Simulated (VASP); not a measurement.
VASP input:

### INCAR
```
SYSTEM  =  MnAs
PREC  =  Accurate; ENCUT  =  400; LREAL  =  .False.
LASPH  =  .True.
EDIFF  =  1E-6; NELM  =  100; ALGO  =  Normal
LMAXMIX  =  4
ISMEAR  =  1; SIGMA  =  0.1
GGA  =  PE
MAGMOM  =  2*3.6 2*0.0
ISPIN  =  2
ISIF  =  2
LWAVE  =  .False.; LCHARG  =  .False.; LORBIT  =  10
```

**KPOINTS**
```
Automatic mesh
0
Gamma
9 9 5
0 0 0
```

### POSCAR
```
MnAs
1
    1.9072440000    -3.1406900000     0.0000000000
    1.9072440000     3.1406900000     0.0000000000
    0.0000000000     0.0000000000     5.7573900000
Mn As
2 2
Direct
  0.0000000000   0.0000000000   0.5000000000
  0.0000000000   0.0000000000   0.0000000000
  0.3333330000   0.6666670000   0.2500000000
  0.6932610000   0.3599270000   0.7500000000
```

POTCAR, in this order: Mn_pv As (PBE.64 set). Program: vasp_std.

### Question
Write an equivalent input for Quantum ESPRESSO's pw.x.

### Answer
One equivalent input (not run):
```
&CONTROL
  calculation = 'scf'
  pseudo_dir = './pseudo'
  outdir = './out'
  tprnfor = .true.
  tstress = .true.
/
&SYSTEM
  ibrav = 0
  nat = 4
  ntyp = 2
  ecutwfc = 96
  occupations = 'smearing'
  smearing = 'methfessel-paxton'
  degauss = 0.00735
  input_dft = 'pbe'
  nspin = 2
  starting_magnetization(1) = 0.36
/
&ELECTRONS
  conv_thr = 7.3e-08
  electron_maxstep = 100
/
ATOMIC_SPECIES
  Mn 54.938 Mn.upf
  As 74.922 As.upf
CELL_PARAMETERS angstrom
     1.9072440   -3.1406900    0.0000000
     1.9072440    3.1406900    0.0000000
     0.0000000    0.0000000    5.7573900
ATOMIC_POSITIONS crystal
  Mn   0.0000000  0.0000000  0.5000000
  Mn   0.0000000  0.0000000  0.0000000
  As   0.3333330  0.6666670  0.2500000
  As   0.6932610  0.3599270  0.7500000
K_POINTS automatic
  9 9 5 0 0 0
```
The two are equivalent in intent, not identical: the potentials are each code's own (VASP's PAW set, PseudoDojo norm-conserving files in pw.x), so ENCUT and ecutwfc are chosen apart and not converted; conv_thr bounds pw.x's estimated SCF error, while EDIFF bounds the energy change between steps; starting_magnetization is a fraction of the valence charge and MAGMOM a moment in μB, so they match only roughly.

The compound is MnAs in the NiAs type structure. The cell was not relaxed at this level, atoms are displaced from their ideal sites.
